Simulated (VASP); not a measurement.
These are PW91 GGA, VASP's PBE PAW potentials (set 64) (plane waves; VASP 6.6.1) values and carry that method's errors.

VASP ran on this input.

**POSCAR**
```
NbC
1
   -0.0000000000     2.2438953600     2.2438953600
    2.2438953600     0.0000000000     2.2438953600
    2.2438953600     2.2438953600     0.0000000000
Nb C
1 1
Direct
  0.0000000000   0.0000000000   0.0000000000
  0.5000000000   0.5000000000   0.5000000000
```

**KPOINTS**
```
k-points along high-symmetry lines
15
Line-mode
Reciprocal
  0.000000   0.000000   0.000000 ! GAMMA
  0.500000   0.000000   0.500000 ! X

  0.500000   0.000000   0.500000 ! X
  0.625000   0.250000   0.625000 ! U

  0.375000   0.375000   0.750000 ! K
  0.000000   0.000000   0.000000 ! GAMMA

  0.000000   0.000000   0.000000 ! GAMMA
  0.500000   0.500000   0.500000 ! L

  0.500000   0.500000   0.500000 ! L
  0.500000   0.250000   0.750000 ! W

  0.500000   0.250000   0.750000 ! W
  0.500000   0.000000   0.500000 ! X
```

INCAR:
```
SYSTEM = NbC
PREC = Accurate
ENCUT = 520
EDIFF = 1E-7
NELM = 100
ALGO = Normal
LREAL = .FALSE.
LASPH = .TRUE.
ISMEAR = 0
SIGMA = 0.05
GGA = 91
LMAXMIX = 4
LWAVE = .FALSE.
LCHARG = .FALSE.
LORBIT = 11
ICHARG = 11
```

POTCAR, in this order: Nb_sv C (PBE.64 set). Program: vasp_std. Read from the step before: CHGCAR.

The run wrote:

**OUTCAR**
```
 ion  position               nearest neighbor table
   1  0.000  0.000  0.000-   2 2.24   2 2.24   2 2.24   2 2.24   2 2.24   2 2.24
   2  0.500  0.500  0.500-   1 2.24   1 2.24   1 2.24   1 2.24   1 2.24   1 2.24
  LATTYP: Found a face centered cubic cell.
 ALAT       =     4.4877907200
 Subroutine PRICEL returns:
 Original cell was already a primitive cell.
 Subroutine GETGRP returns: Found 48 space group operations
The static configuration has the point symmetry O_h .
The dynamic configuration has the point symmetry O_h .
 Subroutine INISYM returns: Found 48 space group operations
   k-points           NKPTS =     90   k-points in BZ     NKDIM =     90   number of bands    NBANDS=     12
   number of dos      NEDOS =    301   number of ions     NIONS =      2
   total plane-waves  NPLWV =  13824
   dimension x,y,z NGX =    24 NGY =   24 NGZ =   24
   dimension x,y,z NGXF=    48 NGYF=   48 NGZF=   48
   ions per type =               1   1
   PREC   = accura    normal or accurate (medium, high low for compatibility)
   ISTART =      0    job   : 0-new  1-cont  2-samecut
   ICHARG =     11    charge: 1-file 2-atom 10-const
   ISPIN  =      1    spin polarized calculation?
   LNONCOLLINEAR =      F non collinear calculations
   LSORBIT =      F    spin-orbit coupling
   INIWAV =      1    electr: 0-lowe 1-rand  2-diag
   ENCUT  =  520.0 eV  38.22 Ry    6.18 a.u.   5.90  5.90  5.90*2*pi/ulx,y,z
...
```

### OSZICAR
```
       N       E                     dE             d eps       ncg     rms          rms(c)
DAV:   1     0.152821918787E+03    0.15282E+03   -0.93567E+03  2168   0.142E+03
DAV:   2    -0.929650539323E+01   -0.16212E+03   -0.15550E+03  2464   0.494E+02
DAV:   3    -0.172064997303E+02   -0.79100E+01   -0.74530E+01  3176   0.894E+01
DAV:   4    -0.177167012736E+02   -0.51020E+00   -0.50581E+00  3336   0.211E+01
DAV:   5    -0.177360534101E+02   -0.19352E-01   -0.19137E-01  3244   0.329E+00
DAV:   6    -0.177367801282E+02   -0.72672E-03   -0.72007E-03  3304   0.501E-01
DAV:   7    -0.177368388074E+02   -0.58679E-04   -0.58626E-04  3080   0.561E-02
DAV:   8    -0.177368409263E+02   -0.21189E-05   -0.21190E-05  2704   0.103E-02
DAV:   9    -0.177368410184E+02   -0.92120E-07   -0.92004E-07  2084   0.206E-03
   1 F= -.17736841E+02 E0= -.17736191E+02  d E =-.130048E-02
```

OUTCAR:
```
 val. band max:       11.7911463811   @ k =   0.5000   0.1071   0.6071

 cond. band min:      11.8087977066   @ k =   0.0357   0.0357   0.0357



 k-point     1 :       0.0000    0.0000    0.0000
  band No.  band energies     occupation
      1     -43.2602      2.00000
      2     -19.0822      2.00000
      3     -19.0822      2.00000
      4     -19.0822      2.00000
      5      -0.9722      2.00000
      6      11.0804      2.00000
      7      11.0804      2.00000
      8      11.0804      2.00000
      9      12.1502      0.00000
     10      12.1502      0.00000
     11      12.1502      0.00000
     12      12.7077      0.00000

 k-point     2 :       0.0357    0.0000    0.0357
  band No.  band energies     occupation
      1     -43.2585      2.00000
      2     -19.0923      2.00000
      3     -19.0857      2.00000
      4     -19.0857      2.00000
      5      -0.9298      2.00000
      6      10.9703      2.00000
      7      10.9703      2.00000
      8      11.0292      2.00000
      9      11.3597      2.00000
     10      12.3178      0.00000
     11      12.3179      0.00000
     12      12.7254      0.00000

 k-point     3 :       0.0714    0.0000    0.0714
  band No.  band energies     occupation
      1     -43.2535      2.00000
      2     -19.1217      2.00000
      3     -19.0960      2.00000
      4     -19.0960      2.00000
      5      -0.8058      2.00000
      6      10.3829      2.00000
      7      10.7569      2.00000
      8      10.7569      2.00000
      9      10.8822      2.00000
     10      12.7009      0.00000
     11      12.7009      0.00000
     12      12.7754      0.00000

 k-point     4 :       0.1071    0.0000    0.1071
  band No.  band energies     occupation
      1     -43.2455      2.00000
      2     -19.1686      2.00000
      3     -19.1126      2.00000
      4     -19.1126      2.00000
      5      -0.6102      2.00000
      6       9.4640      2.00000
      7      10.5538      2.00000
...
```

The density is held fixed in this step, so its total energy and stress have no physical meaning.

The compound is NbC in the rock salt structure. It was relaxed first. The electron count is odd and the run is not spin-polarised, which forces a metal.
